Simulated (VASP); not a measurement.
All values below come from rev-vdW-DF2, VASP's PBE PAW potentials (set 64) (plane waves; VASP).

VASP ran on this input.

### POSCAR
```
Bi
1
    4.1688590977    -2.2806006284    -0.0023976013
    4.1688590977     2.2806006284    -0.0023976013
    2.9233975308     0.0000000000     3.7462351776
Bi
2
Direct
  0.2354180019   0.2354180019   0.2354180019
  0.7645819981   0.7645819981   0.7645819981
```

**INCAR**
```
# general
SYSTEM    =  Bi
PREC      =  Accurate
ENCUT     =  520   # plane-wave cut-off (eV)
LREAL     =  .FALSE.   # projection in real space or not
LASPH     =  .TRUE.   # aspherical one-centre terms
ICHARG    =  11

# electronic loop
EDIFF     =  1E-7   # SCF stop (eV)
NELM      =  100
ALGO      =  Normal   # blocked Davidson
LMAXMIX   =  4

# smearing
ISMEAR    =  0   # Gaussian
SIGMA     =  0.05   # width (eV)

# functional
GGA       =  MK
LUSE_VDW  =  .TRUE.
AGGAC     =  0.0
PARAM1    =  0.1234568
PARAM2    =  0.7114
ZAB_VDW   =  -1.8867

# output
LWAVE     =  .FALSE.
LCHARG    =  .FALSE.
LORBIT    =  11
```

KPOINTS:
```
k-points along high-symmetry lines
12
Line-mode
Reciprocal
  0.000000   0.000000   0.000000 ! GAMMA
 -0.500000  -0.500000  -0.500000 ! T

 -0.500000  -0.500000  -0.500000 ! T
 -0.240257  -0.759743  -0.500000 ! H_2

  0.240257  -0.500000  -0.240257 ! H_0
 -0.000000  -0.500000   0.000000 ! L

 -0.000000  -0.500000   0.000000 ! L
  0.000000   0.000000   0.000000 ! GAMMA

  0.000000   0.000000   0.000000 ! GAMMA
  0.370129  -0.370129   0.000000 ! S_0

 -0.000000  -0.629871  -0.370129 ! S_2
  0.000000  -0.500000  -0.500000 ! F

  0.000000  -0.500000  -0.500000 ! F
  0.000000   0.000000   0.000000 ! GAMMA
```

POTCAR, in this order: Bi_d (PBE.64 set). Program: vasp_std. Read from the step before: CHGCAR.

The run wrote:

### OSZICAR
```
       N       E                     dE             d eps       ncg     rms          rms(c)
DAV:   1     0.301590200792E+03    0.30159E+03   -0.16715E+04  3192   0.189E+03
DAV:   2     0.242269893890E+02   -0.27736E+03   -0.27250E+03  3198   0.454E+02
DAV:   3     0.648530180417E+00   -0.23578E+02   -0.23014E+02  3721   0.155E+02
DAV:   4    -0.179360026434E+00   -0.82789E+00   -0.82387E+00  3687   0.314E+01
DAV:   5    -0.219799991717E+00   -0.40440E-01   -0.40436E-01  4460   0.624E+00
DAV:   6    -0.220688260707E+00   -0.88827E-03   -0.88827E-03  4300   0.784E-01
DAV:   7    -0.220710309919E+00   -0.22049E-04   -0.22050E-04  4522   0.113E-01
DAV:   8    -0.220710629338E+00   -0.31942E-06   -0.31879E-06  4274   0.151E-02
DAV:   9    -0.220710634003E+00   -0.46653E-08   -0.51880E-08  2407   0.230E-03
   1 F= -.22071063E+00 E0= -.21988250E+00  d E =-.165627E-02
```

### OUTCAR
```
 val. band max:        6.0136806725   @ k =  -0.4055  -0.5945  -0.5000

 cond. band min:       6.0326880121   @ k =  -0.4292  -0.5708  -0.5000



 k-point     1 :       0.0000    0.0000    0.0000
  band No.  band energies     occupation
      1     -16.7743      2.00000
      2     -16.7743      2.00000
      3     -16.6283      2.00000
      4     -16.6283      2.00000
      5     -16.6168      2.00000
      6     -16.4546      2.00000
      7     -16.4453      2.00000
      8     -16.4453      2.00000
      9     -16.3291      2.00000
     10     -16.3291      2.00000
     11      -6.9427      2.00000
     12      -1.5316      2.00000
     13       4.5910      2.00000
     14       4.8883      2.00000
     15       4.8883      2.00000
     16       8.6364      0.00000
     17       8.9894      0.00000
     18       8.9894      0.00000
     19      11.6994      0.00000

 k-point     2 :      -0.0455   -0.0455   -0.0455
  band No.  band energies     occupation
      1     -16.7728      2.00000
      2     -16.7728      2.00000
      3     -16.6277      2.00000
      4     -16.6277      2.00000
      5     -16.6162      2.00000
      6     -16.4552      2.00000
      7     -16.4458      2.00000
      8     -16.4458      2.00000
      9     -16.3307      2.00000
     10     -16.3307      2.00000
     11      -6.9271      2.00000
     12      -1.5763      2.00000
     13       4.6095      2.00000
     14       4.8950      2.00000
     15       4.8950      2.00000
     16       8.5793      0.00000
     17       8.9331      0.00000
     18       8.9331      0.00000
     19      11.5254      0.00000

 k-point     3 :      -0.0909   -0.0909   -0.0909
  band No.  band energies     occupation
      1     -16.7685      2.00000
      2     -16.7685      2.00000
      3     -16.6258      2.00000
      4     -16.6258      2.00000
      5     -16.6143      2.00000
      6     -16.4568      2.00000
      7     -16.4473      2.00000
      8     -16.4473      2.00000
...
```

The density is held fixed in this step, so its total energy and stress have no physical meaning. Unless said otherwise, spin-orbit coupling is left out, though it shifts the bands of the heavy elements here.

The crystal is Bi in the a7 structure. It was relaxed first. Bi is a semimetal: the printed band edges come from neighbouring k-points on the line T–H_2, and the small distance between them is not to be read as a band gap.
